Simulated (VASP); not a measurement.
OSZICAR of a VASP run on Ho (hcp):

File OSZICAR:
```
       N       E                     dE             d eps       ncg     rms          rms(c)
DAV:   1     0.858218814792E+02    0.85822E+02   -0.82934E+03  2210   0.130E+03
DAV:   2    -0.480206342100E+01   -0.90624E+02   -0.88969E+02  2868   0.543E+02
DAV:   3    -0.963633988917E+01   -0.48343E+01   -0.46204E+01  3290   0.940E+01
DAV:   4    -0.985448941896E+01   -0.21815E+00   -0.20240E+00  3380   0.123E+01
DAV:   5    -0.986024341212E+01   -0.57540E-02   -0.55735E-02  3287   0.211E+00    0.254E+01
DAV:   6    -0.985725756165E+01    0.29859E-02   -0.26286E-02  3329   0.223E+00    0.151E+01
DAV:   7    -0.986505584728E+01   -0.77983E-02   -0.44286E-02  3169   0.300E+00    0.327E-01
DAV:   8    -0.986474059366E+01    0.31525E-03   -0.26014E-03  2790   0.581E-01    0.678E-02
DAV:   9    -0.986474765772E+01   -0.70641E-05   -0.21687E-04  3337   0.185E-01    0.316E-02
DAV:  10    -0.986474280176E+01    0.48560E-05   -0.20346E-05  3313   0.477E-02    0.325E-02
DAV:  11    -0.986474299602E+01   -0.19426E-06   -0.12210E-06  3141   0.116E-02    0.399E-03
DAV:  12    -0.986474309779E+01   -0.10176E-06   -0.12753E-07  1794   0.460E-03    0.184E-03
DAV:  13    -0.986474307683E+01    0.20957E-07   -0.29899E-08  1693   0.484E-03
   1 F= -.98647431E+01 E0= -.98644666E+01  d E =-.986474E+01
       N       E                     dE             d eps       ncg     rms          rms(c)
DAV:   1    -0.987410769939E+01   -0.93646E-02   -0.32897E-01  2922   0.524E+00    0.382E-01
DAV:   2    -0.986977264045E+01    0.43351E-02   -0.89674E-03  3161   0.114E+00    0.238E-01
DAV:   3    -0.986775940006E+01    0.20132E-02   -0.25403E-03  3488   0.478E-01    0.123E-01
DAV:   4    -0.986776187572E+01   -0.24757E-05   -0.32380E-04  2975   0.147E-01    0.528E-02
DAV:   5    -0.986776204613E+01   -0.17041E-06   -0.15860E-05  3742   0.473E-02    0.845E-03
DAV:   6    -0.986776186989E+01    0.17624E-06   -0.47477E-07  2834   0.641E-03    0.337E-03
DAV:   7    -0.986776184607E+01    0.23818E-07   -0.35377E-08  1688   0.284E-03
   2 F= -.98677618E+01 E0= -.98677080E+01  d E =-.301877E-02
       N       E                     dE             d eps       ncg     rms          rms(c)
DAV:   1    -0.987220135615E+01   -0.44395E-02   -0.19283E-01  2922   0.401E+00    0.292E-01
DAV:   2    -0.986960954656E+01    0.25918E-02   -0.52781E-03  3151   0.876E-01    0.181E-01
DAV:   3    -0.986843966587E+01    0.11699E-02   -0.14323E-03  3475   0.359E-01    0.102E-01
DAV:   4    -0.986843590869E+01    0.37572E-05   -0.19111E-04  3078   0.114E-01    0.417E-02
DAV:   5    -0.986843586315E+01    0.45541E-07   -0.89060E-06  3707   0.345E-02    0.532E-03
DAV:   6    -0.986843577627E+01    0.86881E-07   -0.28186E-07  2378   0.512E-03
   3 F= -.98684358E+01 E0= -.98683748E+01  d E =-.369270E-02
```

Q: Which electronic solver shows in the log?

A: It is blocked Davidson (ALGO = Normal, or the opening steps of other solvers). The INCAR had ALGO = Normal.

Q: Can the final energy be trusted as converged?

A: Self-consistency was reached. It stopped with EDIFF = 1E-7, NELM = 100, NSW = 30 and EDIFFG = -0.01 after 3 ionic steps (PBEsol GGA, plane waves, VASP's PBE PAW potentials (set 64)). The 4f electrons are frozen in the core of the lanthanide potential, so the 4f levels and their magnetism are missing.

The compound is Ho in the hcp structure. This cell is one point of a volume scan, at 0.97 of the reference volume. Symmetry was kept, so distortions that lower it aren't found.
